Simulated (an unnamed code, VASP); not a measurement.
# NiTe2: VASP beside the unnamed code

One calculation is typed for both programs; each brings its own data sets. How far apart do they land? Of the first pair: The structure shown is the start of the unnamed-code relaxation below; VASP solves that cell, so the two are compared at the walk's first step.

Program: the unnamed code. Level of theory: plane waves, with VASP 6.6.1 beside it; LDA. Results are calculated unless marked as measured.

### Step 1. Starting point

The cell holds 3 atoms: 1 Ni and 2 Te. Cell: a = 3.680 Å, b = 3.680 Å, c = 30.424 Å, α = 90.0°, β = 90.0°, γ = 120.0°. Vacuum lies along c. The height across the vacuum is the one that the program set for its solve, not the one typed.

### Step 2. The unnamed code: relaxation, LDA

The unnamed code runs on its default PAW (the set named soft_2) files.

The two programs are compared at the cell with which this relaxation starts, whose forces are those of its first step.

input.yaml reads:

```yaml
crystal:
  lattice:
    - [3.68, 0.0, 0.0]
    - [-1.84, 3.18697, 0.0]
    - [0.0, 0.0, 20.0]
  atoms:
    - { symbol: Ni, position: [0.0, 0.0, 0.5] }
    - { symbol: Te, position: [0.333333, 0.666667, 0.5828] }
    - { symbol: Te, position: [0.666667, 0.333333, 0.4172] }
  periodic: [true, true, false]
kpoints:
  mp_grid: { grid: [6, 6, 1] }
hamiltonian:
  xc: lda
scf:
  occupations: { method: gaussian, width: 0.1 }
output:
  forces: true
  stress: true
  eigenvalues: true
relax:
  adjacent_minimum: "off"
  f_tol: 0.05
  max_steps: 80
  cell: { stress_2d_tol: 0.02 }
```

Run with:

```console
$ dft run input.yaml --threads 8 --pin off --max-ram 14336MiB --backend cpu --events-out ev --progress --plain --runs-dir out
```

Numbers of over 12 decimals in the logs are rounded to 6 here.

The program printed:

```text
Warning: crystal.periodic: the lattice vector that does not repeat stood 0.000° off the slab's normal, 20.000 Å along it as the deck builds it. The run solves the slab on a vector along the normal, 30.424 Å long, with every atom where it was (on the deck's vector they left 16.69 Å outside them, and the widest stretch free of ions among them is 1.66 Å). A fractional position that the run reports is one of the run's ce [...]
Warning: the atoms were moved onto the symmetric positions of the space group found under crystal.symmetry.tolerance 1.0e-5 (fractional; no operation is sought that the atoms, as they stand in a round, miss by more than twice it, and no atom is moved by as much as it), and the run uses the moved positions. Before a round's move an operation carried an atom to 3.68e-6 Å from where it should land, the largest such dist [...]
[...]
SCF iter   5: F=—  HF=-19428.024311 eV  |F-HF|=—  |Δ(HF+E_count)|=   5.21e-5  Δρ=6.25e-5  dr2=1.38e-5  ethr=1.58e-7  ⟨swp⟩=1.3  Hψ=217  notcnv=0
SCF iter   6: F=—  HF=-19428.024325 eV  |F-HF|=—  |Δ(HF+E_count)|=   1.39e-5  Δρ=2.14e-5  dr2=1.20e-6  ethr=2.76e-8  ⟨swp⟩=3.0  Hψ=322  notcnv=0
SCF iter   7: F=—  HF=-19428.024327 eV  |F-HF|=—  |Δ(HF+E_count)|=   2.14e-6  Δρ=1.01e-5  dr2=2.69e-7  ethr=2.40e-9  ⟨swp⟩=2.1  Hψ=290  notcnv=0
SCF iter   8: F=-19428.024327 eV  HF=-19428.024327 eV  |F-HF|=9.82e-9  |Δ(HF+E_count)|=   2.56e-7  Δρ=1.43e-6  dr2=5.44e-9  ethr=2.40e-10  ⟨swp⟩=12.1  Hψ=1166  notcnv=0
SCF 5 converged in 8 iterations: F = -19428.024327 eV  dr2 = 5.44e-9
relax step   5: F+E_penalty+E_count = -19428.02432709 eV  Δ(F+E_penalty+E_count) = -9.972e-4 eV  max|allowed force component| = 4.604e-2 eV/Å  Δτ_max = 0.0142 Å  P = -0.081 N/m  Ω = 335.215 Å³  energy of the carried Pulay correction = +1.338e-3 eV  fix = [c, alpha, beta]  reactions: c -0.000 N/m  (8 SCF iters, dr2 threshold 1.20e-7 eV, accepted)
[...]
relax step   6: F+E_penalty+E_count = -19428.02452032 eV  Δ(F+E_penalty+E_count) = -1.932e-4 eV  max|allowed force component| = 2.705e-3 eV/Å  Δτ_max = 0.0050 Å  P = -0.018 N/m  Ω = 335.527 Å³  energy of the carried Pulay correction = +1.318e-3 eV  fix = [c, alpha, beta]  reactions: c -0.000 N/m  (6 SCF iters, dr2 threshold 9.25e-9 eV, accepted)
[...]
relax step   7: F+E_penalty+E_count = -19428.02313548 eV  Δ(F+E_penalty+E_count) = +1.385e-3 eV  max|allowed force component| = 2.335e-3 eV/Å  Δτ_max = 0.0000 Å  P = -0.018 N/m  Ω = 335.527 Å³  fix = [c, alpha, beta]  reactions: c -0.000 N/m  stress off target by 1.80e-2 N/m on what of the cell is left free  SCF on the basis re-selected at this cell (its energy is not comparable with the rows above)  (10 SCF iters)
basis re-selected at this cell: Δ(F+E_penalty+E_count) = +1.385e-3 eV, ΔP = -0.000 N/m vs the last step (what re-selecting the basis moved, of the pressure what is left beyond the Pulay correction that the steps carried, after the strain that the cell walked since its last selection, with what the two solves' SCF thresholds leave and, on support functions, any second-order correction that the steps lacked; it is no measure of the basis error at this ecutwfc). The dense FFT grid was sized anew with the basis: this SCF ran on 24×24×216 points, the steps before it on 25×25×216, so part of this shift can come from that change (see relax.cell in the input reference). [rest of the remark cut]
SCF converged after 10 iterations
Free energy (F): -19428.023135 eV
Harris-Foulkes:  -19428.023135 eV  (|F-HF|=3.64e-12)
Internal energy: -19428.001126 eV  (E = F + TS)
E sigma→0 (E₀):  -19428.012131 eV
Entropy (-TS):   -0.022010 eV (-7.337 meV/atom)
Fermi energy:    -4.660627 eV
--- Per-component energies (eV) ---
  E_band       = -1670.066753
  E_kinetic    = 651.277135
  E_local      = -132890.502355  (includes V_loc(G=0)·N_el)
  E_nonlocal   = 30.903235
  E_hartree    = 66076.818760
  E_xc         = -333.556418
  E_vxc        = -320.902889  (∫ρ·V_xc dr)
  E_paw        = -10585.352927  (= ΣΔE_a)
  E_vpaw       = -1294.479581  (= ΣTr[D̂ρ^β])
  E_aug_tail   = 0.000011  (compensation charges beyond the density's cutoff)
  E_ewald      = 57620.619990
  E_core_change = 1.791443  (= ΣΔE_core)
  E_smearing   = -0.022010  (= −TS)
  E_closure    = 0.000000  (closes the sum)
  Σ components = -19428.023135   (vs F -19428.023135, Δ=0.00e0)
--- Forces (eV/Å), atoms counted from 1 ---
  atom   1  Ni    -0.00000000     0.00000000     0.00000000
  atom   2  Te    -0.00000000     0.00000000    -0.00233491
  atom   3  Te     0.00000000     0.00000000     0.00233491
  max |Σ_I F_I| component: 1.45e-19 eV/Å
--- 2D stress c σ (N/m, compression-positive) ---
       -0.018002      -0.000000      -0.000000
        0.000000      -0.018002       0.000000
       -0.000000       0.000000      -0.000000
  P = ½ c Tr σ = -0.0180 N/m
--- Band table (eV; the first three rows and the last of 7) ---
  k-point 0: bands = ["-107.7525", "-68.6262", "-68.5740", "-68.5740", "-41.8942", "-41.8942", "-41.8942", "-41.8942", "-41.8470", "-41.8470", "-41.8373", "-41.8373", "-41.8312", "-41.8285", "-18.6031", "-16.8719", "-10.1824", "-8.3625", "-8.3625", "-7.2675", "-7.2675", "-6.7760", "-6.1689", "-3.6615", "-3.6615", "-2.5116", "-2.5116", "-0.8966 (-0.8971°)", "-0.4244", "0.4684"]
  k-point 1: bands = ["-107.7525", "-68.6262", "-68.5745", "-68.5741", "-41.8946", "-41.8939", "-41.8899", "-41.8897", "-41.8479", "-41.8473", "-41.8402", "-41.8376", "-41.8281", "-41.8259", "-18.2243", "-16.6119", "-9.8224", "-8.8291", "-8.3069", "-7.6120", "-7.3433", "-6.9234", "-5.7356", "-5.4259", "-4.4145", "-4.1733", "-2.7692", "-0.4408 (-0.4414°)", "-0.0774", "0.6587"]
  k-point 2: bands = ["-107.7524", "-68.6261", "-68.5755", "-68.5744", "-41.8958", "-41.8934", "-41.8814", "-41.8809", "-41.8506", "-41.8478", "-41.8443", "-41.8382", "-41.8224", "-41.8205", "-17.1968", "-16.0328", "-10.1093", "-9.3593", "-8.7397", "-8.2824", "-7.2852", "-7.1568", "-6.7958", "-6.2552", "-5.6588", "-4.2621", "-3.1257", "-1.0090", "0.2405", "0.7698"]
  k-point 6: bands = ["-107.7524", "-68.6260", "-68.5755", "-68.5755", "-41.8861", "-41.8841", "-41.8841", "-41.8832", "-41.8526", "-41.8473", "-41.8473", "-41.8395", "-41.8181", "-41.8181", "-15.7753", "-15.7753", "-10.4504", "-9.7776", "-9.7776", "-8.3933", "-7.8662", "-7.8662", "-7.0196", "-6.4431", "-6.4431", "-4.5861", "-4.5861", "-0.6789", "1.4533", "1.4533"]
  ° read free of the cell's end (the report's vacuum.weakly_bound_levels)
--- Relaxed structure (6 steps of the walk, 6 accepted, 1 SCFs on fresh bases) ---
  F+E_penalty+E_count = -19428.02313548 eV   max|allowed force component| = 2.335e-3 eV/Å   (the final SCF, on the basis selected at the relaxed cell)
  cell:  # Å, volume = 335.5272 Å³
    - [3.568538, 0.0, 0]
    - [-1.784269, 3.090445, 0]
    - [0, 0, 30.424]
  atoms:
    - { symbol: Ni, position: [0, 0, 0.328688] }
    - { symbol: Te, position: [0.333333, 0.666667, 0.376317] }
    - { symbol: Te, position: [0.666667, 0.333333, 0.281058] }
```

Run time: 6.9 s. Hardware: 8 threads of Arm Neoverse V2, shared host.

### Step 3. VASP: single point, LDA, start cell, pair 1

The same cell, functional (in two slightly different forms), mesh and smearing now go to VASP, with its own data sets.

Lines of VASP's logs that name or quote its potential files are left out.

INCAR reads:

```
SYSTEM = NiTe2
PREC = Accurate
ENCUT = 520
EDIFF = 1E-06
NELM = 120
ISMEAR = 0
SIGMA = 0.1
LREAL = .FALSE.
ALGO = Normal
GGA = CA
NBANDS = 17
LASPH = .TRUE.
LORBIT = 11
LWAVE = .FALSE.
LCHARG = .FALSE.
ISIF = 2
LDIPOL = .TRUE.
IDIPOL = 3
DIPOL = 0.5 0.5 0.329
LVHAR = .TRUE.
GGA_COMPAT = .FALSE.
NELMDL = -8
KPAR = 2
```

POSCAR reads:

```
NiTe2
1.0
    3.6799980000      0.0000000000      0.0000000000
   -1.8399990000      3.1869720000      0.0000000000
    0.0000000000      0.0000000000     30.4240000000
Ni Te
1 2
Direct
    0.0000000000      0.0000000000      0.3286878780
    0.3333333333      0.6666666667      0.3831185906
    0.6666666667      0.3333333333      0.2742571654
```

KPOINTS reads:

```
Automatic mesh
0
Gamma
6 6 1
0 0 0
```

PAW data sets: Ni and Te (LDA family, release 64).

Run with:

```console
$ mpirun -np 2 vasp_std
```

The program printed:

```text
[banner, memory and clock lines left out]
running    2 mpi-ranks, on    1 nodes
 distrk:  each k-point on    1 cores,    2 groups
 distr:  one band on    1 cores,    1 groups

 POSCAR found type information on POSCAR NiTe
 POSCAR found :  2 types and       3 ions
 LDA part: xc-table for (Slater(with rela. corr.)+CA(PZ))
 , standard interpolation
 POSCAR, INCAR and KPOINTS ok, starting setup
 FFT: planning ... GRIDC
 FFT: planning ... GRID_SOFT
 FFT: planning ... GRID
 WAVECAR not read
 entering main loop
       N       E                     dE             d eps       ncg     rms          rms(c)
DAV:   1     0.128093915081E+03    0.12809E+03   -0.65474E+03   238   0.895E+02
DAV:   2    -0.236793517267E+01   -0.13046E+03   -0.12657E+03   305   0.201E+02
DAV:   3    -0.145649751700E+02   -0.12197E+02   -0.12037E+02   275   0.627E+01
DAV:   4    -0.150854771839E+02   -0.52050E+00   -0.51981E+00   360   0.142E+01
DAV:   5    -0.150921465767E+02   -0.66694E-02   -0.66680E-02   360   0.153E+00
DAV:   6    -0.150923078068E+02   -0.16123E-03   -0.16123E-03   385   0.153E-01
DAV:   7    -0.150923126901E+02   -0.48834E-05   -0.48831E-05   354   0.262E-02
DAV:   8    -0.150923128357E+02   -0.14555E-06   -0.14548E-06   305   0.362E-03    0.137E+01
DAV:   9    -0.211222691676E+02   -0.60300E+01   -0.38352E+01   253   0.128E+02    0.247E+01
DAV:  10    -0.148424506139E+02    0.62798E+01   -0.90093E+00   291   0.575E+01    0.893E+00
DAV:  11    -0.141914145212E+02    0.65104E+00   -0.58833E+00   317   0.537E+01    0.666E+00
DAV:  12    -0.138809108030E+02    0.31050E+00   -0.13740E+00   278   0.207E+01    0.192E+00
DAV:  13    -0.138826199456E+02   -0.17091E-02   -0.10465E-01   278   0.290E+00    0.149E+00
DAV:  14    -0.138756688709E+02    0.69511E-02   -0.13710E-02   295   0.224E+00    0.773E-01
[...]
DAV:  20    -0.138747004532E+02   -0.71737E-04   -0.49939E-06   279   0.302E-02    0.227E-02
DAV:  21    -0.138747499648E+02   -0.49512E-04   -0.63336E-06   266   0.310E-02    0.108E-02
DAV:  22    -0.138747802878E+02   -0.30323E-04   -0.24263E-06   228   0.187E-02    0.142E-03
DAV:  23    -0.138747862391E+02   -0.59512E-05   -0.60223E-07   247   0.537E-03    0.170E-03
DAV:  24    -0.138747934823E+02   -0.72432E-05   -0.22548E-07   210   0.221E-03    0.227E-03
DAV:  25    -0.138747950195E+02   -0.15372E-05   -0.44851E-08   222   0.250E-03    0.146E-03
DAV:  26    -0.138747966118E+02   -0.15924E-05   -0.30631E-08   228   0.211E-03    0.332E-04
DAV:  27    -0.138747971458E+02   -0.53402E-06   -0.22799E-08   228   0.135E-03
   1 F= -.13874797E+02 E0= -.13864916E+02  d E =-.197621E-01
```

Hardware: 2 MPI ranks of Intel Xeon Platinum 8375C at 2.90GHz (Ice Lake), shared host.

OUTCAR, selected parts (step 3):

```text
ion  position               nearest neighbor table
   1  0.000  0.000  0.329-   3 2.69   2 2.69   3 2.69   2 2.69   3 2.69   2 2.69
   2  0.333  0.667  0.383-   1 2.69   1 2.69   1 2.69
   3  0.667  0.333  0.274-   1 2.69   1 2.69   1 2.69

  LATTYP: Found a hexagonal cell.
 ALAT       =     3.6799980000
 C/A-ratio  =     8.2673957975

 Subroutine GETGRP returns: Found 12 space group operations
 (whereof  6 operations were pure point group operations)

The static configuration has the point symmetry C_3v.
 The point group associated with its full space group is D_3d.

 Found      7 irreducible k-points:

   k-points           NKPTS =      7   k-points in BZ     NKDIM =      7   number of bands    NBANDS=     17

   dimension x,y,z NGX =    28 NGY =   28 NGZ =  240
   dimension x,y,z NGXF=    56 NGYF=   56 NGZF=  480

   ENCUT  =  520.0 eV  38.22 Ry    6.18 a.u.   6.84  6.84 56.57*2*pi/ulx,y,z

   NELECT =      22.0000    total number of electrons

 k-points in reciprocal lattice and weights: Automatic mesh
   0.00000000  0.00000000  0.00000000       0.028
   0.16666667  0.00000000  0.00000000       0.167
   0.33333333  0.00000000  0.00000000       0.167
   0.50000000 -0.00000000  0.00000000       0.083
   0.16666667  0.16666667  0.00000000       0.167
   0.33333333  0.16666667  0.00000000       0.333
   0.33333333  0.33333333  0.00000000       0.056

 dipolmoment           0.000000      0.000000      0.000006 electrons x Angstroem

 average (electrostatic) potential at core
       1 -93.7125       2 -97.8549       3 -97.8549

 E-fermi :  -2.4769

 k-point     1 :       0.0000    0.0000    0.0000
  band No.  band energies     occupation
    ...
      5      -5.0633      2.00000
      6      -4.2698      2.00000
      7      -4.2698      2.00000
      8      -4.1380      2.00000
      9      -4.0598      2.00000
     10      -1.3250      0.00000
     11      -1.3250      0.00000
     12      -0.5307      0.00000
     13      -0.5307      0.00000
     14       1.3360      0.00000
    ...

 k-point     2 :       0.1667    0.0000    0.0000
  band No.  band energies     occupation
    ...
      6      -4.6119      2.00000
      7      -4.2999      2.00000
      8      -4.2176      2.00000
      9      -3.6250      2.00000
     10      -2.8856      2.00000
     11      -2.0527      0.00000
     12      -1.8757      0.00000
     13      -0.8220      0.00000
     14       1.8438      0.00000
     15       2.3280      0.00000
    ...

 k-point     3 :       0.3333    0.0000    0.0000
  band No.  band energies     occupation
    ...
      7      -4.3309      2.00000
      8      -4.3177      2.00000
      9      -4.1994      2.00000
     10      -3.6185      2.00000
     11      -2.8469      2.00000
     12      -2.2222      0.00032
     13      -1.2010      0.00000
     14       1.2097      0.00000
     15       2.6335      0.00000
     16       2.9959      0.00000
    ...

  Total       -4.7513224     -4.7513231     -5.9083468      0.0000000      0.0000000      0.0000000
  in kB      -21.3345232    -21.3345265    -26.5298271      0.0000000      0.0000000      0.0000000
  external PRESSURE =     -23.0662923 kB  Pullay stress =       0.0000000 kB

  energy-cutoff  :      520.00
  volume of cell :      356.81
      direct lattice vectors                 reciprocal lattice vectors
     3.679998000  0.000000000  0.000000000     0.271739278  0.156888733  0.000000000
    -1.839999000  3.186972000  0.000000000     0.000000000  0.313777467  0.000000000
     0.000000000  0.000000000 30.424000000     0.000000000  0.000000000  0.032868788

 POSITION                                       TOTAL-FORCE (eV/Angst)
 -----------------------------------------------------------------------------------
      0.00000      0.00000     10.00000         0.000000      0.000000     -0.000000
     -0.00000      2.12465     11.65600        -0.000000     -0.000000     -1.782048
      1.84000      1.06232      8.34400        -0.000000      0.000000      1.782048
 -----------------------------------------------------------------------------------
    total drift:                                0.000000     -0.000000      0.000157

  FREE ENERGIE OF THE ION-ELECTRON SYSTEM (eV)
  ---------------------------------------------------
  free  energy   TOTEN  =       -13.8747971458 eV

  energy  without entropy=      -13.8550350027  energy(sigma->0) =      -13.86491607

 vacuum level on the upper side and lower side of the slab         2.426         2.426

 total charge
# of ion       s       p       d       tot
------------------------------------------
    1        0.395   0.388   8.344   9.127
    2        1.407   1.845   0.038   3.289
    3        1.407   1.845   0.038   3.289
--------------------------------------------------
tot          3.208   4.078   8.419  15.705

[... 3 further parts left out ...]
```

This run has no spin polarisation, so a moment on Ni, if there is one, isn't seen.

### Step 4. Side by side

Known differences besides the potentials themselves: the two LDA forms differ slightly; the unnamed code cuts the interaction across the vacuum, VASP repeats the sheet with a dipole correction (LDIPOL); the data sets hold 50 valence electrons in the unnamed code (on its default PAW (the set named soft_2) files) and 22 in VASP; VASP's log shows a relativistic correction to its local exchange, the unnamed code's none; the unnamed code takes its cutoff from its data sets, VASP runs at 520 eV. Total energies have different zeros and are not compared.

Forces (eV/Å; atoms numbered as in POSCAR):

```tsv
atom	unnamed code x, y, z	VASP x, y, z
Ni1	0.000, 0.000, 0.000	0.000, 0.000, 0.000
Te2	0.000, 0.000, -1.799	0.000, 0.000, -1.782
Te3	0.000, 0.000, 1.799	0.000, 0.000, 1.782
```

The forces differ by 8.2 meV/Å r.m.s., which is 1.0 % of the r.m.s. force of 0.840 eV/Å (both taken over all components). Where the cell holds vacuum, a pressure given here is an average over it and none of the material.

### Step 5. The unnamed code: relaxation, LDA

This run makes the geometry at which the two programs are then compared.

The structure compared here is the end of the unnamed-code relaxation.

This is the run of step 2 again, met here at its other cell.

### Step 6. VASP: single point, LDA, relaxed cell, pair 2

The same cell, functional (in two slightly different forms), mesh and smearing now go to VASP, with its own data sets.

INCAR is that of step 3.

POSCAR reads:

```
NiTe2
1.0
    3.5685384237      0.0000000000      0.0000000000
   -1.7842692119      3.0904449293      0.0000000000
    0.0000000000      0.0000000000     30.4240000000
Ni Te
1 2
Direct
    0.0000000000      0.0000000000      0.3286878780
    0.3333333333      0.6666666667      0.3763172686
    0.6666666667      0.3333333333      0.2810584874
```

KPOINTS is that of step 3.

Run with:

```console
$ mpirun -np 2 vasp_std
```

The program printed:

```text
[... set-up lines as in an earlier step ...]
 entering main loop
       N       E                     dE             d eps       ncg     rms          rms(c)
DAV:   1     0.139568657759E+03    0.13957E+03   -0.68676E+03   238   0.912E+02
DAV:   2    -0.263660129935E+01   -0.14221E+03   -0.13747E+03   323   0.207E+02
DAV:   3    -0.151650814726E+02   -0.12528E+02   -0.12417E+02   289   0.681E+01
DAV:   4    -0.156386447736E+02   -0.47356E+00   -0.47338E+00   377   0.139E+01
[...]
DAV:  26    -0.144569719329E+02   -0.18439E-05   -0.43783E-08   213   0.211E-03    0.197E-03
DAV:  27    -0.144569730741E+02   -0.11412E-05   -0.37443E-08   213   0.369E-03    0.694E-04
DAV:  28    -0.144569736372E+02   -0.56310E-06   -0.12640E-08   238   0.768E-04
   1 F= -.14456974E+02 E0= -.14445956E+02  d E =-.220351E-01
```

From OUTCAR (step 6):

```text
  Total        0.0128950      0.0128950      0.0343605     -0.0000000      0.0000000     -0.0000000
  in kB        0.0615752      0.0615752      0.1640750     -0.0000000      0.0000000     -0.0000000
  external PRESSURE =       0.0957418 kB  Pullay stress =       0.0000000 kB

 POSITION                                       TOTAL-FORCE (eV/Angst)
 -----------------------------------------------------------------------------------
      0.00000      0.00000     10.00000        -0.000000      0.000000      0.000000
     -0.00000      2.06030     11.44908         0.000000     -0.000000      0.012349
      1.78427      1.03015      8.55092        -0.000000      0.000000     -0.012349
 -----------------------------------------------------------------------------------
    total drift:                               -0.000000      0.000000      0.000235

  FREE ENERGIE OF THE ION-ELECTRON SYSTEM (eV)
  ---------------------------------------------------
  free  energy   TOTEN  =       -14.4569736372 eV

  energy  without entropy=      -14.4349385525  energy(sigma->0) =      -14.44595609

[... 1 part as in an earlier step ...]

[... 2 further parts left out ...]
[key lines of the parts left out:]
E-fermi :  -2.0807
```

The run ends at a pressure of 0.01 GPa, with forces up to 0.012 eV/Å.

### Step 7. Comparison

What differs besides the data sets and the points named for the pairs above, as far as they apply: the data sets hold 50 valence electrons in the unnamed code (on its default PAW (the set named soft_2) files) and 22 in VASP. Total energies have different zeros and are not compared.

The largest component of a force difference here is 15 meV/Å. Where the cell holds vacuum, a pressure given here is an average over it and none of the material.

(Part 1 of 2 ends here.)

[Lines on the potential files, build, host, timing and source positions are cut from VASP's logs without a mark.]

[Logs are printed without paths, hosts, clocks, repeated set-up lines and the standing remarks that a program may print on its own settings, such as how far it seeks lower states.]

[Hosts, paths, dates, database ids (printed as entryN), source tags and the programs' standing remarks are cut or masked in the printed files.]

[VASP runs that did not converge can be left out without a line of their own.]
